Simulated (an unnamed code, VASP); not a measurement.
# Cross-check of TiC between VASP and the unnamed code, part 2 of 2

Aim: how closely do two programs agree when they are given the same cell, functional and k mesh? The cell is generated by rule, not measured, and may not be a known phase. The cell is taken from a series of runs on this material, whose earlier steps may have relaxed or scaled it; both programs get it as it stands.

VASP 6.6.1 and the unnamed code.

So far. Step 5 (VASP: single point, PBEsol): The run ends at a pressure of 0.20 GPa, with forces up to 0.72 eV/Å. Step 6 (unnamed code: single point, PBEsol): The run ends at a pressure of -0.02 GPa, with forces up to 0.72 eV/Å.

The structure was built from a prototype and need not be the compound's stable phase.

## Step 7: Side by side

Both answers:

| quantity | unnamed code | VASP | difference |
| --- | --- | --- | --- |
| pressure (GPa) | -0.02 | 0.20 | -0.22 |

Forces (eV/Å; atoms numbered as in POSCAR):

| atom | unnamed code x, y, z | VASP x, y, z |
| --- | --- | --- |
| Ti1 | 0.507, 0.507, 0.000 | 0.507, 0.507, 0.000 |
| Ti2 | -0.507, -0.507, 0.000 | -0.507, -0.507, 0.000 |
| C3 | 0.000, 0.000, 0.000 | 0.000, 0.000, 0.000 |
| C4 | 0.000, 0.000, 0.000 | 0.000, 0.000, 0.000 |

The forces differ by 0.3 meV/Å r.m.s., which is 0.1 % of the r.m.s. force of 0.29 eV/Å (both taken over all components).

## Step 8: VASP: single point, PBEsol

With cell and atoms fixed, the geometry can't cause a difference; cores, projectors, grids and the points listed under the comparison can.

Input file INCAR:

```
SYSTEM = TiC
PREC = Accurate
ENCUT = 600
EDIFF = 1E-06
NELM = 120
ISMEAR = 1
SIGMA = 0.15
LREAL = .FALSE.
ALGO = Normal
GGA = PS
NBANDS = 22
LASPH = .TRUE.
LORBIT = 11
LWAVE = .FALSE.
LCHARG = .FALSE.
ISIF = 2
GGA_COMPAT = .FALSE.
KPAR = 2
```

Input file POSCAR:

```
TiC
1.0
    2.6818219351      0.0000000000      0.0000000000
    0.0000000000      2.6818219351      0.0000000000
    0.0000000000      0.0000000000      5.3636438702
Ti C
2 2
Direct
    0.0210933253      0.0210933253      0.0000000000
    0.9789066747      0.9789066747      0.5000000000
    0.5000000000      0.5000000000      0.2500000000
    0.5000000000      0.5000000000      0.7500000000
```

Input file KPOINTS:

```
Automatic mesh
0
Gamma
14 14 8
0 0 0
```

The projector-augmented-wave data sets are Ti_sv and C (PBE family, release 64).

The run is started by

```console
mpirun -np 2 vasp_std
```

Numbers of over 12 decimals in the logs are rounded to 6 here.

The log of the run:

```text
[... set-up lines as in an earlier step ...]
 entering main loop
       N       E                     dE             d eps       ncg     rms          rms(c)
DAV:   1     0.357733890789E+03    0.35773E+03   -0.17102E+04 12556   0.197E+03
DAV:   2     0.150447595882E+00   -0.35758E+03   -0.34450E+03 12862   0.529E+02
DAV:   3    -0.438195580487E+02   -0.43970E+02   -0.40792E+02 22678   0.150E+02
DAV:   4    -0.455608573198E+02   -0.17413E+01   -0.17296E+01 15362   0.299E+01
[...]
DAV:  14    -0.350510717264E+02    0.19269E-05   -0.39679E-05 17034   0.487E-02    0.737E-03
DAV:  15    -0.350510704260E+02    0.13004E-05   -0.22409E-06 12386   0.928E-03    0.268E-03
DAV:  16    -0.350510703346E+02    0.91381E-07   -0.43303E-07  8288   0.490E-03
   1 F= -.35051070E+02 E0= -.35051525E+02  d E =0.136380E-02
```

From OUTCAR (step 8):

```text
  Total        0.2720056      0.2720056     -0.3237548     -0.0656452      0.0000000      0.0000000
  in kB       11.2971417     11.2971417    -13.4464294     -2.7264263      0.0000000      0.0000000
  external PRESSURE =       3.0492847 kB  Pullay stress =       0.0000000 kB

 POSITION                                       TOTAL-FORCE (eV/Angst)
 -----------------------------------------------------------------------------------
      0.05657      0.05657      0.00000         0.844823      0.844823     -0.000000
      2.62525      2.62525      2.68182        -0.844823     -0.844823     -0.000000
      1.34091      1.34091      1.34091        -0.000000     -0.000000     -0.000000
      1.34091      1.34091      4.02273        -0.000000     -0.000000      0.000000
 -----------------------------------------------------------------------------------
    total drift:                                0.000000     -0.000000      0.000000

  FREE ENERGIE OF THE ION-ELECTRON SYSTEM (eV)
  ---------------------------------------------------
  free  energy   TOTEN  =       -35.0510703346 eV

  energy  without entropy=      -35.0524341371  energy(sigma->0) =      -35.05152494

[... 2 parts as in an earlier step ...]

[... 1 further part left out ...]
[key lines of the parts left out:]
E-fermi :  10.3621
```

The run ends at a pressure of 0.30 GPa, with forces up to 1.2 eV/Å.

## Step 9: unnamed code: single point, PBEsol

The same cell, functional, mesh and smearing now go to the unnamed code, which takes its cutoff from its data sets.

The cell is taken from a series of runs on this material, whose earlier steps may have relaxed or scaled it; both programs get it as it stands.

Input file input.yaml:

```yaml
crystal:
  lattice:
    - [2.6818219351, 0.0, 0.0]
    - [0.0, 2.6818219351, 0.0]
    - [0.0, 0.0, 5.3636438702]
  atoms:
    - { symbol: Ti, position: [0.0210933253, 0.0210933253, 0.0] }
    - { symbol: Ti, position: [-0.0210933253, -0.0210933253, 0.5] }
    - { symbol: C, position: [0.5, 0.5, 0.25] }
    - { symbol: C, position: [0.5, 0.5, 0.75] }
kpoints:
  mp_grid: { grid: [14, 14, 8] }
hamiltonian:
  xc: pbesol
scf:
  occupations: { method: methfessel_paxton, width: 0.15 }
output:
  forces: true
  stress: true
  eigenvalues: true
```

The run is started by

```console
dft run input.yaml --threads 4 --pin off --max-ram 7168MiB --backend cpu --events-out ev --progress --plain --runs-dir out
```

The log of the run:

```text
[...]
Crystal: 4 atoms, lattice volume = 38.576 Å³
Basis set: ecut = 420 eV, 757 PW (Γ), exchange–correlation on 36×36×72 points (8 copies of the dense FFT grid, shifted against one another)
Bands: 20, of which v1, the nominal top of the filled ones, is band 16 counted from 1 (15 counted from 0)
Symmetry: 8 space group operations
[...]
k-points: 285 of 1568
[...]
--- Band table (eV; the first three rows and the last of 285) ---
  k-point 0: bands = [... 12 lower, 14.2603, 14.9165, 14.9435, 15.0464, 17.4145, 17.4553, 17.6066, 19.2924]
  k-point 1: bands = [... 12 lower, 14.2496, 14.9809, 15.0064, 15.0162, 17.2050, 17.3934, 17.4318, 19.3645]
  k-point 2: bands = [... 12 lower, 14.3148, 14.8966, 15.1569, 15.2250, 16.7548, 16.9406, 17.4806, 19.3860]
  k-point 284: bands = [... 12 lower, 11.3088, 11.3088, 14.3862, 14.3862, 17.4195, 17.4195, 19.8317, 19.8317]
[key lines of the parts left out:]
SCF converged after 6 iterations
Free energy (F): -5440.267801 eV
Fermi energy:    15.928049 eV
P = ⅓ Tr σ = 0.0781 GPa (0.781 kbar)
```

Run time: 2.9 s. Hardware: 4 threads of Arm Neoverse V1, shared host; peak memory 0.46 GiB.

The run ends at a pressure of 0.08 GPa, with forces up to 1.2 eV/Å.

## Step 10: Comparison

The two programs side by side:

| quantity | unnamed code | VASP | difference |
| --- | --- | --- | --- |
| pressure (GPa) | 0.08 | 0.30 | -0.23 |

Forces (eV/Å; atoms numbered as in POSCAR):

| atom | unnamed code x, y, z | VASP x, y, z |
| --- | --- | --- |
| Ti1 | 0.846, 0.846, 0.000 | 0.845, 0.845, 0.000 |
| Ti2 | -0.846, -0.846, 0.000 | -0.845, -0.845, 0.000 |
| C3 | 0.000, 0.000, 0.000 | 0.000, 0.000, 0.000 |
| C4 | 0.000, 0.000, 0.000 | 0.000, 0.000, 0.000 |

The forces differ by 0.7 meV/Å r.m.s., which is 0.1 % of the r.m.s. force of 0.49 eV/Å (both taken over all components).

## Step 11: What came out

| Item | Value |
| --- | --- |
| r.m.s. force difference (single point, PBEsol) | 0.43 % of the r.m.s. force |
| r.m.s. force difference (single point, PBEsol) | 0.12 % of the r.m.s. force |
| r.m.s. force difference (single point, PBEsol) | 0.14 % of the r.m.s. force |

In words: The r.m.s. force difference is 0.43 % of the r.m.s. force (single point, PBEsol), within the 3 % picked in this series as the mark of a large difference. 5 further runs on this material are not shown. How closely two codes agree says nothing of how well the functional describes the real material.

[Lines on the potential files, build, host, timing and source positions are cut from VASP's logs without a mark.]

[Logs are printed without paths, hosts, clocks, repeated set-up lines and the standing remarks that a program may print on its own settings, such as how far it seeks lower states.]

[Hosts, paths, dates, database ids (printed as entryN), source tags and the programs' standing remarks are cut or masked in the printed files.]
